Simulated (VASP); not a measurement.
These are HSE06 screened hybrid, VASP's PBE PAW potentials (set 64) (plane waves; VASP) values and carry that method's errors.

A VASP calculation is set up with these files.

**KPOINTS**
```
Automatic mesh
0
Gamma
8 8 8
0 0 0
```

**INCAR**
```
SIGMA = 0.05   ! width (eV)
ENCUT = 520
ISIF = 2   ! forces and stress, cell fixed
ISMEAR = 0   ! Gaussian
LREAL = .False.
GGA = PE
ISYM = 3
LWAVE = .False.
LCHARG = .False.
SYSTEM = YN
EDIFF = 1E-6
PREC = Accurate
HFSCREEN = 0.2   ! 1/Angstrom
ALGO = Normal
PRECFOCK = Fast
LHFCALC = .True.
LASPH = .True.   ! aspherical one-centre terms
AEXX = 0.25
NELM = 60
LMAXMIX = 4   ! l cut-off of mixed one-centre charges
```

### POSCAR
```
YN
1
    0.0000000000     2.4524426897     2.4524426897
    2.4524426897     0.0000000000     2.4524426897
    2.4524426897     2.4524426897     0.0000000000
Y N
1 1
Direct
  0.0000000000   0.0000000000   0.0000000000
  0.5000000000   0.5000000000   0.5000000000
```

File KPOINTS_OPT:
```
named points and PBE's band edges
8
Reciprocal
  0.000000   0.000000   0.000000 1 ! GAMMA
  0.500000   0.000000   0.500000 1 ! X
  0.500000   0.500000   0.500000 1 ! L
  0.500000   0.250000   0.750000 1 ! W
  0.375000   0.375000   0.750000 1 ! K
  0.625000   0.250000   0.625000 1 ! U
  0.035710   0.000000   0.035710 1 ! near an edge
  0.464290   0.000000   0.464290 1 ! near an edge
```

POTCAR, in this order: Y_sv N (PBE.64 set). Program: vasp_std. Read from the step before: WAVECAR.

Output of the run:

File OUTCAR:
```
 ion  position               nearest neighbor table
   1  0.000  0.000  0.000-   2 2.45   2 2.45   2 2.45   2 2.45   2 2.45   2 2.45
   2  0.500  0.500  0.500-   1 2.45   1 2.45   1 2.45   1 2.45   1 2.45   1 2.45
  LATTYP: Found a face centered cubic cell.
 ALAT       =     4.9048853794
 Subroutine PRICEL returns:
 Original cell was already a primitive cell.
 Subroutine GETGRP returns: Found 48 space group operations
The static configuration has the point symmetry O_h .
The dynamic configuration has the point symmetry O_h .
 Subroutine INISYM returns: Found 48 space group operations
 Subroutine IBZKPT returns following result:
 Found     29 irreducible k-points:

 Following reciprocal coordinates:
            Coordinates               Weight
  0.000000  0.000000  0.000000      1.000000
  0.125000  0.000000  0.000000      8.000000
  0.250000  0.000000  0.000000      8.000000
  0.375000  0.000000  0.000000      8.000000
  0.500000  0.000000  0.000000      4.000000
  0.125000  0.125000  0.000000      6.000000
  0.250000  0.125000  0.000000     24.000000
  0.375000  0.125000  0.000000     24.000000
  0.500000  0.125000  0.000000     24.000000
 -0.375000  0.125000  0.000000     24.000000
 -0.250000  0.125000  0.000000     24.000000
 -0.125000  0.125000  0.000000     12.000000
  0.250000  0.250000  0.000000      6.000000
  0.375000  0.250000  0.000000     24.000000
  0.500000  0.250000  0.000000     24.000000
 -0.375000  0.250000  0.000000     24.000000
 -0.250000  0.250000  0.000000     12.000000
  0.375000  0.375000  0.000000      6.000000
  0.500000  0.375000  0.000000     24.000000
 -0.375000  0.375000  0.000000     12.000000
  0.500000  0.500000  0.000000      3.000000
  0.375000  0.250000  0.125000     24.000000
  0.500000  0.250000  0.125000     48.000000
 -0.375000  0.250000  0.125000     24.000000
...
```

### OSZICAR
```
       N       E                     dE             d eps       ncg     rms          rms(c)
DAV:   1    -0.213341852272E+02   -0.21334E+02   -0.40130E-01   696   0.552E+00    0.148E+00
DAV:   2    -0.213334256496E+02    0.75958E-03   -0.21929E-02   840   0.162E+00    0.126E+00
DAV:   3    -0.213317756551E+02    0.16500E-02   -0.59719E-03   812   0.663E-01    0.107E+00
DAV:   4    -0.213312951272E+02    0.48053E-03   -0.91230E-04  1008   0.274E-01    0.673E-01
DAV:   5    -0.213311069539E+02    0.18817E-03   -0.37719E-04   816   0.149E-01    0.365E-01
DAV:   6    -0.213310683616E+02    0.38592E-04   -0.45093E-05   936   0.634E-02    0.211E-01
DAV:   7    -0.213310524165E+02    0.15945E-04   -0.15972E-05  1044   0.327E-02    0.136E-01
DAV:   8    -0.213310495894E+02    0.28271E-05   -0.40928E-06   928   0.189E-02    0.837E-02
DAV:   9    -0.213310493354E+02    0.25393E-06   -0.13108E-06   500   0.123E-02
   1 F= -.21331049E+02 E0= -.21331049E+02  d E =-.209485E-14
       N       E                     dE             ncg
```

### OUTCAR
```
------------------------ aborting loop because EDIFF is reached ----------------------------------------
  FORCE on cell =-STRESS in cart. coord.  units (eV):
  Direction    XX          YY          ZZ          XY          YZ          ZX
  --------------------------------------------------------------------------------------
  Total       -0.5036170     -0.5036170     -0.5036170      0.0000000      0.0000000     -0.0000000
  in kB      -27.3517052    -27.3517052    -27.3517052      0.0000000      0.0000000     -0.0000000
  external PRESSURE =     -27.3517052 kB  Pullay stress =       0.0000000 kB
  volume of cell :       29.50
      direct lattice vectors                 reciprocal lattice vectors
     0.000000000  2.452442690  2.452442690    -0.203878363  0.203878363  0.203878363
     2.452442690  0.000000000  2.452442690     0.203878363 -0.203878363  0.203878363
     2.452442690  2.452442690  0.000000000     0.203878363  0.203878363 -0.203878363
 POSITION                                       TOTAL-FORCE (eV/Angst)
 -----------------------------------------------------------------------------------
      0.00000      0.00000      0.00000         0.000000      0.000000      0.000000
      2.45244      2.45244      2.45244         0.000000     -0.000000     -0.000000
 -----------------------------------------------------------------------------------
    total drift:                               -0.000000     -0.000000     -0.000000
  FREE ENERGIE OF THE ION-ELECTRON SYSTEM (eV)
  ---------------------------------------------------
  free  energy   TOTEN  =       -21.3310493354 eV

  energy  without entropy=      -21.3310493354  energy(sigma->0) =      -21.33104934

  exchange ACFDT corr.  =         0.00000000  see jH, gK, PRB 81, 115126
```
(Selected blocks of OUTCAR.)

**OUTCAR**
```
 val. band max:        3.4732991623   @ k =   0.0000   0.0000   0.0000

 cond. band min:       4.5954097802   @ k =   0.5000   0.5000   0.0000


 Fermi energy:         3.7237528709

 k-point     1 :       0.0000    0.0000    0.0000
  band No.  band energies     occupation
      1     -40.1462      2.00000
      2     -18.4320      2.00000
      3     -18.4320      2.00000
      4     -18.4320      2.00000
      5     -10.9131      2.00000
      6       3.4733      2.00000
      7       3.4733      2.00000
      8       3.4733      2.00000
      9       7.7918      0.00000
     10       7.7918      0.00000
     11       7.7918      0.00000
     12       8.6686      0.00000

 k-point     2 :       0.1250    0.0000    0.0000
  band No.  band energies     occupation
      1     -40.1284      2.00000
      2     -18.6373      2.00000
      3     -18.4437      2.00000
      4     -18.4437      2.00000
      5     -10.6178      2.00000
      6       2.5149      2.00000
      7       2.9538      2.00000
      8       2.9538      2.00000
      9       7.8761      0.00000
     10       8.1895      0.00000
     11       8.1895      0.00000
     12       9.5843      0.00000

 k-point     3 :       0.2500    0.0000    0.0000
  band No.  band energies     occupation
      1     -40.0850      2.00000
      2     -19.0873      2.00000
      3     -18.4717      2.00000
      4     -18.4717      2.00000
      5      -9.9303      2.00000
      6       0.8390      2.00000
      7       2.0128      2.00000
      8       2.0128      2.00000
      9       8.2786      0.00000
     10       9.2216      0.00000
     11       9.2216      0.00000
     12      11.2577      0.00000

 k-point     4 :       0.3750    0.0000    0.0000
  band No.  band energies     occupation
      1     -40.0412      2.00000
      2     -19.4890      2.00000
      3     -18.4994      2.00000
      4     -18.4994      2.00000
      5      -9.2492      2.00000
      6      -0.4948      2.00000
...
```

The compound is YN in the rock salt structure. It was relaxed first.
